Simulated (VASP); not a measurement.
**MnPt with LDA: from relaxation to properties**

What structure does MnPt take at this level, and what are its properties? The steps: magnetic order: ferromagnetic, magnetic order: antiferromagnetic, q = (0, 0, 1/2), magnetic order: antiferromagnetic, q = (1/2, 1/2, 1/2), magnetic order: antiferromagnetic, q = (1/2, 1/2, 0), the orders side by side, full relaxation (LDA), second relaxation, single point with fields (LDA), band structure (LDA), total and projected DOS (LDA), vibrations at Γ (LDA), independent-particle dielectric function (LDA) and a single point (LDA), changed input. The start is a cell from a database of measured crystal structures.

Main program and level: VASP 6.6.1; LDA, spin-polarised from a ferromagnetic start (one magnetic atom a cell); plane waves and PAW (Mn_pv, Pt), in the first sound run; inputs show where later runs differ.

## (1) The starting structure

Symmetry: P4/mmm, No. 123, tetragonal system. The conventional cell has a = 2.830 Å, b = 2.830 Å, c = 3.660 Å, α = 90.00°, β = 90.00°, γ = 90.00°. Mn has 8 Pt at 2.71 Å and 4 Mn at 2.83 Å nearest. Nearest to Pt lie 8 Mn at 2.71 Å and 4 Pt at 2.83 Å. Farther neighbours are not listed.

As a file:

```xyz
2
Lattice="2.8300 0.0000 0.0000 0.0000 2.8300 0.0000 0.0000 0.0000 3.6600" Properties=species:S:1:pos:R:3 pbc="T T T"
Mn    0.0000    0.0000    0.0000
Pt    1.4150    1.4150    1.8300
```

## (2) Magnetic order: ferromagnetic

The properties of a magnet depend on its order, so a few collinear patterns are compared first on the cell as listed, beginning with all moments parallel. LDA, the lowest rung, knows the local density alone.

The input, INCAR:

```
SYSTEM = MnPt
PREC = Accurate
ENCUT = 400
EDIFF = 1E-06
NELM = 100
ISMEAR = 1
SIGMA = 0.2
LREAL = .FALSE.
ALGO = Normal
GGA = CA
NBANDS = 21
ISPIN = 2
MAGMOM = 4 0
LASPH = .TRUE.
LMAXMIX = 4
LORBIT = 11
LWAVE = .FALSE.
LCHARG = .FALSE.
KPAR = 4
ISIF = 2
```

The input, POSCAR:

```
MnPt
1.0
    2.8300000000      0.0000000000      0.0000000000
    0.0000000000      2.8300000000      0.0000000000
    0.0000000000      0.0000000000      3.6600000000
Mn Pt
1 1
Direct
    0.0000000000      0.0000000000      0.0000000000
    0.5000000000      0.5000000000      0.5000000000
```

The input, KPOINTS:

```
Automatic mesh
0
Gamma
8 8 6
0 0 0
```

Potentials, in the order of the species: Mn_pv and Pt (LDA family, release 64).

Command:

```
$ mpirun -np 4 vasp_std
```

The program printed:

```text
[banner, memory and clock lines left out]
running    4 mpi-ranks, on    1 nodes
 distrk:  each k-point on    1 cores,    4 groups
 distr:  one band on    1 cores,    1 groups

 POSCAR found type information on POSCAR MnPt
 POSCAR found :  2 types and       2 ions
 LDA part: xc-table for (Slater(with rela. corr.)+CA(PZ))
 , standard interpolation
 POSCAR, INCAR and KPOINTS ok, starting setup
 FFT: planning ... GRIDC
 FFT: planning ... GRID_SOFT
 FFT: planning ... GRID
 WAVECAR not read
 entering main loop
       N       E                     dE             d eps       ncg     rms          rms(c)
DAV:   1     0.159936331171E+03    0.15994E+03   -0.10623E+04  5168   0.102E+03
DAV:   2    -0.136315786098E+02   -0.17357E+03   -0.16606E+03  5250   0.298E+02
DAV:   3    -0.190267053188E+02   -0.53951E+01   -0.53510E+01  5645   0.589E+01
DAV:   4    -0.190795373451E+02   -0.52832E-01   -0.52825E-01  5515   0.575E+00
DAV:   5    -0.190805030981E+02   -0.96575E-03   -0.96575E-03  5613   0.811E-01    0.159E+01
DAV:   6    -0.191450326253E+02   -0.64530E-01   -0.18576E+01  5460   0.387E+01    0.166E+01
DAV:   7    -0.177603359234E+02    0.13847E+01   -0.14716E+01  5525   0.363E+01    0.710E+00
DAV:   8    -0.175688349503E+02    0.19150E+00   -0.84073E-01  5440   0.739E+00    0.394E+00
DAV:   9    -0.176040047818E+02   -0.35170E-01   -0.62028E-02  5505   0.214E+00    0.255E+00
DAV:  10    -0.175986416779E+02    0.53631E-02   -0.49904E-02  5664   0.217E+00    0.125E+00
DAV:  11    -0.175989289078E+02   -0.28723E-03   -0.11838E-02  5470   0.956E-01    0.447E-01
DAV:  12    -0.175999251580E+02   -0.99625E-03   -0.57978E-04  5325   0.212E-01    0.174E-01
DAV:  13    -0.176000221361E+02   -0.96978E-04   -0.16605E-04  5576   0.135E-01    0.702E-02
DAV:  14    -0.176000362130E+02   -0.14077E-04   -0.38369E-05  5442   0.471E-02    0.175E-02
DAV:  15    -0.176000374485E+02   -0.12355E-05   -0.22407E-06  4603   0.111E-02    0.468E-03
DAV:  16    -0.176000374891E+02   -0.40549E-07   -0.17550E-07  2650   0.364E-03
   1 F= -.17600037E+02 E0= -.17599675E+02  d E =-.108835E-02  mag=     4.0189
```

Run time: 6.4 s. Hardware: 4 MPI ranks of Intel Xeon 6975P-C (Granite Rapids), shared host; peak memory 0.56 GiB.

Lines that name or quote the potential files are left out of all logs, and their timing lines are given in words.

From OUTCAR (step 2):

```text
ion  position               nearest neighbor table
   1  0.000  0.000  0.000-   2 2.71   2 2.71   2 2.71   2 2.71   2 2.71   2 2.71   2 2.71   2 2.71

  LATTYP: Found a simple tetragonal cell.
 ALAT       =     2.8300000000
 C/A-ratio  =     1.2932862191

 Subroutine GETGRP returns: Found 16 space group operations
 (whereof 16 operations were pure point group operations)

The static configuration has the point symmetry D_4h.

 Found     60 irreducible k-points:

   k-points           NKPTS =     60   k-points in BZ     NKDIM =     60   number of bands    NBANDS=     21

   dimension x,y,z NGX =    18 NGY =   18 NGZ =   24
   dimension x,y,z NGXF=    36 NGYF=   36 NGZF=   48

   ENCUT  =  400.0 eV  29.40 Ry    5.42 a.u.   4.62  4.62  5.97*2*pi/ulx,y,z

   NELECT =      23.0000    total number of electrons

 k-points in reciprocal lattice and weights: Automatic mesh
   0.00000000  0.00000000  0.00000000       0.003
   0.12500000  0.00000000  0.00000000       0.010
   0.25000000  0.00000000  0.00000000       0.010
   0.37500000  0.00000000  0.00000000       0.010
   0.50000000  0.00000000  0.00000000       0.005
   0.12500000  0.12500000  0.00000000       0.010
   0.25000000  0.12500000  0.00000000       0.021
   0.37500000  0.12500000  0.00000000       0.021
   0.50000000  0.12500000  0.00000000       0.010
[...]
0.50000000  0.37500000  0.50000000       0.010
   0.50000000  0.50000000  0.50000000       0.003

 average (electrostatic) potential at core
       1 -65.6852       2 -64.7477

 E-fermi :   9.3301

 spin component 1
 k-point     1 :       0.0000    0.0000    0.0000
  band No.  band energies     occupation
    ...
      8       6.1598      1.00000
      9       6.9694      1.00000
     10       7.5117      1.00000
     11       8.2217      1.00000
     12       9.0440      1.03059
     13       9.3958      0.23793
     14       9.3958      0.23793
     15      12.2897     -0.00000
     16      19.7555      0.00000
     17      19.8274      0.00000
    ...

 k-point     2 :       0.1250    0.0000    0.0000
  band No.  band energies     occupation
    ...
     10       7.3986      1.00000
     11       8.1913      1.00000
     12       8.5522      1.00000
     13       8.7460      1.00014
     14       9.2726      0.73282
     15      13.5364      0.00000
     16      17.8202      0.00000
     17      19.9749      0.00000
     18      20.5427      0.00000
     19      26.1896      0.00000
    ...

 k-point     3 :       0.2500    0.0000    0.0000
  band No.  band energies     occupation
    ...
     10       7.1157      1.00000
     11       7.4616      1.00000
     12       8.1411      1.00000
     13       8.3154      1.00000
     14       8.9217      1.00696
     15      14.8760      0.00000
     16      15.8330      0.00000
     17      19.8699      0.00000
     18      22.3945      0.00000
     19      24.6561      0.00000
    ...

 k-point     4 :       0.3750    0.0000    0.0000
  band No.  band energies     occupation
    ...
     10       6.8088      1.00000
     11       7.1129      1.00000
     12       7.6668      1.00000
     13       8.4032      1.00000
     14       8.9687      1.01416
     15      12.2701     -0.00000
     16      18.3809      0.00000
     17      19.9684      0.00000
     18      22.8905      0.00000
     19      24.4686      0.00000
    ...

 k-point     5 :       0.5000    0.0000    0.0000
  band No.  band energies     occupation
    ...
      9       6.6024      1.00000
     10       6.6729      1.00000
     11       7.5029      1.00000
     12       7.5705      1.00000
     13       7.9381      1.00000
     14       9.8444     -0.00084
     15      10.7229     -0.00000
     16      20.2283      0.00000
     17      20.3291      0.00000
     18      21.8190      0.00000
    ...

 k-point     6 :       0.1250    0.1250    0.0000
  band No.  band energies     occupation
    ...
      9       7.1738      1.00000
     10       7.2043      1.00000
     11       7.8881      1.00000
     12       8.2168      1.00000
     13       8.4656      1.00000
     14       9.4154      0.17297
     15      14.3690      0.00000
     16      18.2337      0.00000
     17      18.5233      0.00000
     18      20.2931      0.00000
    ...

  Total       -2.1294685     -2.1294685     -2.4102250      0.0000000     -0.0000000     -0.0000000
  in kB     -116.3932645   -116.3932645   -131.7389543      0.0000000     -0.0000000     -0.0000000
  external PRESSURE =    -121.5084945 kB  Pullay stress =       0.0000000 kB

  energy-cutoff  :      400.00
  volume of cell :       29.31
      direct lattice vectors                 reciprocal lattice vectors
     2.830000000  0.000000000  0.000000000     0.353356890  0.000000000  0.000000000
     0.000000000  2.830000000  0.000000000     0.000000000  0.353356890  0.000000000
     0.000000000  0.000000000  3.660000000     0.000000000  0.000000000  0.273224044

 POSITION                                       TOTAL-FORCE (eV/Angst)
 -----------------------------------------------------------------------------------
      0.00000      0.00000      0.00000         0.000000      0.000000      0.000000
      1.41500      1.41500      1.83000         0.000000      0.000000      0.000000
 -----------------------------------------------------------------------------------
    total drift:                                0.000000     -0.000000     -0.000000

  FREE ENERGIE OF THE ION-ELECTRON SYSTEM (eV)
  ---------------------------------------------------
  free  energy   TOTEN  =       -17.6000374891 eV

  energy  without entropy=      -17.5989491379  energy(sigma->0) =      -17.59967471

 total charge
# of ion       s       p       d       tot
------------------------------------------
    1        0.312   6.261   4.979  11.552
    2        0.704   0.603   8.047   9.354
--------------------------------------------------
tot          1.016   6.864  13.026  20.906

 magnetization (x)
# of ion       s       p       d       tot
------------------------------------------
    1        0.010   0.016   3.501   3.527
    2       -0.030  -0.026   0.390   0.334
--------------------------------------------------
tot         -0.019  -0.010   3.891   3.862

[... 6 further parts left out ...]
```

The k-mesh is coarse for a metal. At this level the cell is under a tension of 12.2 GPa, so at these settings it is away from equilibrium.

This step gave:

- electronic steps: 16
- electrons: 23
- bands: 21
- irreducible k points: 60
- symmetry operations: 16
- free energy (TOTEN): -17.60 eV
- energy at zero smearing: -17.60 eV
- Fermi energy: 9.330 eV
- pressure: -12.15 GPa
- moment of the cell, from the last line of the log: 4.019 μB
- metallic: yes

Spin moment in the PAW sphere by atom:

| atom | spin moment in the PAW sphere (μB) |
| --- | --- |
| Mn1 | 3.53 |
| Pt2 | 0.33 |

The run ends ferromagnetic with a largest moment of 3.53 μB, and the mesh shows no gap.

## (3) Magnetic order: antiferromagnetic, q = (0, 0, 1/2)

This step: LDA, spin-polarised from an antiferromagnetic start; plane waves and PAW (Mn_pv, Pt) (VASP 6.6.1).

System of this step: MnPt. It takes space group P4/mmm (No. 123, tetragonal). Conventional cell: a = 2.830 Å, b = 2.830 Å, c = 3.660 Å, α = 90.00°, β = 90.00°, γ = 90.00°. Nearest to Mn lie 8 Pt at 2.71 Å and 4 Mn at 2.83 Å. Pt has 8 Mn at 2.71 Å and 4 Pt at 2.83 Å nearest. Farther neighbours are not listed.

Next, a pattern with opposite moments, which needs a doubled cell; q is given in the reciprocal vectors of the primitive cell.

INCAR: that of step 2 with these lines changed.

```diff
@@ -10,5 +10,5 @@
 GGA = CA
-NBANDS = 21
+NBANDS = 31
 ISPIN = 2
-MAGMOM = 4 0
+MAGMOM = 4 -4 0 0
 LASPH = .TRUE.
```

The input, POSCAR:

```
MnPt
1.0
    2.8300000000      0.0000000000      0.0000000000
    0.0000000000      2.8300000000      0.0000000000
    0.0000000000      0.0000000000      7.3200000000
Mn Pt
2 2
Direct
    0.0000000000      0.0000000000      0.0000000000
    0.0000000000      0.0000000000      0.5000000000
    0.5000000000      0.5000000000      0.2500000000
    0.5000000000      0.5000000000      0.7500000000
```

The input, KPOINTS:

```
Automatic mesh
0
Gamma
8 8 3
0 0 0
```

Command:

```
$ mpirun -np 4 vasp_std
```

The program printed:

```text
[banner, memory and clock lines left out]
running    4 mpi-ranks, on    1 nodes
 distrk:  each k-point on    1 cores,    4 groups
 distr:  one band on    1 cores,    1 groups

 POSCAR found type information on POSCAR MnPt
 POSCAR found :  2 types and       4 ions
 LDA part: xc-table for (Slater(with rela. corr.)+CA(PZ))
 , standard interpolation
 POSCAR, INCAR and KPOINTS ok, starting setup
 FFT: planning ... GRIDC
 FFT: planning ... GRID_SOFT
 FFT: planning ... GRID
 WAVECAR not read
 entering main loop
       N       E                     dE             d eps       ncg     rms          rms(c)
DAV:   1     0.409562404135E+03    0.40956E+03   -0.21586E+04  3999   0.144E+03
DAV:   2    -0.161007557839E+02   -0.42566E+03   -0.39833E+03  3951   0.419E+02
DAV:   3    -0.379118375296E+02   -0.21811E+02   -0.20728E+02  4128   0.105E+02
DAV:   4    -0.382681853541E+02   -0.35635E+00   -0.35541E+00  4133   0.134E+01
DAV:   5    -0.382749789732E+02   -0.67936E-02   -0.67933E-02  4185   0.196E+00    0.215E+01
DAV:   6    -0.377233645287E+02    0.55161E+00   -0.25468E+01  3824   0.516E+01    0.209E+01
DAV:   7    -0.360494616937E+02    0.16739E+01   -0.19687E+01  4300   0.553E+01    0.117E+01
DAV:   8    -0.354222049513E+02    0.62726E+00   -0.18650E+00  4088   0.126E+01    0.489E+00
DAV:   9    -0.353334377211E+02    0.88767E-01   -0.50042E-01  4239   0.601E+00    0.250E+00
DAV:  10    -0.353413627061E+02   -0.79250E-02   -0.51918E-02  4042   0.188E+00    0.137E+00
DAV:  11    -0.353448488884E+02   -0.34862E-02   -0.16299E-02  4076   0.101E+00    0.290E-01
DAV:  12    -0.353443938458E+02    0.45504E-03   -0.17190E-03  4251   0.381E-01    0.134E-01
DAV:  13    -0.353443497668E+02    0.44079E-04   -0.39673E-04  3939   0.133E-01    0.529E-02
DAV:  14    -0.353443604069E+02   -0.10640E-04   -0.39425E-05  4259   0.480E-02    0.217E-02
DAV:  15    -0.353443605506E+02   -0.14378E-06   -0.20931E-06  2960   0.124E-02
   1 F= -.35344361E+02 E0= -.35345245E+02  d E =0.265470E-02  mag=     0.0000
```

The job ended after 11 s (4 MPI ranks; peak memory 0.65 GiB).

OUTCAR, selected parts (step 3):

```text
  LATTYP: Found a simple tetragonal cell.
 ALAT       =     2.8300000000
 C/A-ratio  =     2.5865724382

The static configuration has the point symmetry D_4h.

 Found     30 irreducible k-points:

   k-points           NKPTS =     30   k-points in BZ     NKDIM =     30   number of bands    NBANDS=     31

   dimension x,y,z NGX =    18 NGY =   18 NGZ =   48
   dimension x,y,z NGXF=    36 NGYF=   36 NGZF=   96

   ENCUT  =  400.0 eV  29.40 Ry    5.42 a.u.   4.62  4.62 11.94*2*pi/ulx,y,z

   NELECT =      46.0000    total number of electrons

 E-fermi :   9.4414

 spin component 1
 k-point     1 :       0.0000    0.0000    0.0000
  band No.  band energies     occupation
    ...
     21       8.3455      1.00000
     22       8.5440      1.00000
     23       8.5440      1.00000
     24       8.7910      1.00002
     25       9.1947      1.03545
     26      10.6171     -0.00000
     27      11.3139     -0.00000
     28      11.3139     -0.00000
     29      11.5079     -0.00000
     30      12.5430     -0.00000
    ...

 k-point     2 :       0.1250    0.0000    0.0000
  band No.  band energies     occupation
    ...
     21       8.2990      1.00000
     22       8.4278      1.00000
     23       8.6744      1.00000
     24       8.9044      1.00049
     25       9.3761      0.76067
     26      10.6352     -0.00000
     27      10.6967     -0.00000
     28      11.3240     -0.00000
     29      11.3890     -0.00000
     30      13.9981      0.00000
    ...

 k-point     3 :       0.2500    0.0000    0.0000
  band No.  band energies     occupation
    ...
     20       7.3732      1.00000
     21       8.1386      1.00000
     22       8.5225      1.00000
     23       8.7803      1.00002
     24       8.9847      1.00288
     25       9.5893      0.02719
     26      10.4118     -0.00000
     27      11.0020     -0.00000
     28      11.2102     -0.00000
     29      11.3516     -0.00000
    ...

 k-point     4 :       0.3750    0.0000    0.0000
  band No.  band energies     occupation
    ...
     20       7.8995      1.00000
     21       7.9799      1.00000
     22       8.4325      1.00000
     23       8.7765      1.00001
     24       9.2196      1.03307
     25       9.6382     -0.02336
     26      10.4113     -0.00000
     27      11.1334     -0.00000
     28      11.2099     -0.00000
     29      11.3838     -0.00000
    ...

  Total       -5.3865484     -5.3865484     -3.9460745      0.0000000     -0.0000000      0.0000000
  in kB     -147.2099597   -147.2099597   -107.8429864      0.0000000     -0.0000000      0.0000000
  external PRESSURE =    -134.0876353 kB  Pullay stress =       0.0000000 kB

  energy-cutoff  :      400.00
  volume of cell :       58.63
      direct lattice vectors                 reciprocal lattice vectors
     2.830000000  0.000000000  0.000000000     0.353356890  0.000000000  0.000000000
     0.000000000  2.830000000  0.000000000     0.000000000  0.353356890  0.000000000
     0.000000000  0.000000000  7.320000000     0.000000000  0.000000000  0.136612022

 POSITION                                       TOTAL-FORCE (eV/Angst)
 -----------------------------------------------------------------------------------
      0.00000      0.00000      0.00000        -0.000000     -0.000000     -0.000000
      0.00000      0.00000      3.66000        -0.000000     -0.000000      0.000000
      1.41500      1.41500      1.83000         0.000000      0.000000     -0.000000
      1.41500      1.41500      5.49000         0.000000      0.000000     -0.000000
 -----------------------------------------------------------------------------------
    total drift:                                0.000000      0.000000      0.000000

  FREE ENERGIE OF THE ION-ELECTRON SYSTEM (eV)
  ---------------------------------------------------
  free  energy   TOTEN  =       -35.3443605506 eV

  energy  without entropy=      -35.3470152520  energy(sigma->0) =      -35.34524545

 total charge
# of ion       s       p       d       tot
------------------------------------------
    1        0.312   6.258   4.986  11.557
    2        0.312   6.258   4.986  11.557
    3        0.714   0.595   8.040   9.349
    4        0.714   0.595   8.040   9.349
--------------------------------------------------
tot          2.051  13.707  26.052  41.811

 magnetization (x)
# of ion       s       p       d       tot
------------------------------------------
    1        0.014   0.012   3.465   3.491
    2       -0.014  -0.012  -3.465  -3.491
    3        0.000   0.000   0.000   0.000
    4        0.000   0.000   0.000   0.000
--------------------------------------------------
tot         -0.000   0.000   0.000  -0.000

[... 1 part as in an earlier step ...]

[... 6 further parts left out ...]
```

At this level the cell is under a tension of 13.4 GPa, so at these settings it is away from equilibrium.

Numbers from this step:

| Property | Result |
| --- | --- |
| electronic steps | 15 |
| electrons | 46 |
| bands | 31 |
| irreducible k points | 30 |
| free energy (TOTEN) | -35.34 eV |
| energy at zero smearing | -35.35 eV |
| Fermi energy | 9.441 eV |
| pressure | -13.41 GPa |

Spin moment in the PAW sphere by atom:

| atom | spin moment in the PAW sphere (μB) |
| --- | --- |
| Mn1 | 3.49 |
| Mn2 | -3.49 |
| Pt3 | 0.00 |
| Pt4 | 0.00 |

The energy lies -36.5 meV an atom from the first pattern. The run ends antiferromagnetic with a largest moment of 3.49 μB, and the mesh shows no gap.

[end of part 1 of 7]

[Lines on the potential files, build, host, timing and source positions are cut from VASP's logs without a mark.]

[Logs are printed without paths, hosts, clocks, repeated set-up lines and the standing remarks that a program may print on its own settings, such as how far it seeks lower states.]

[Hosts, paths, dates, database ids (printed as entryN), source tags and the programs' standing remarks are cut or masked in the printed files.]

[A measured line is paired with the nearest computed mode of its activity, which favours agreement.]

[In band tables of VASP the shares of atoms and orbitals are scaled to a sum of 1 inside the atoms' spheres.]
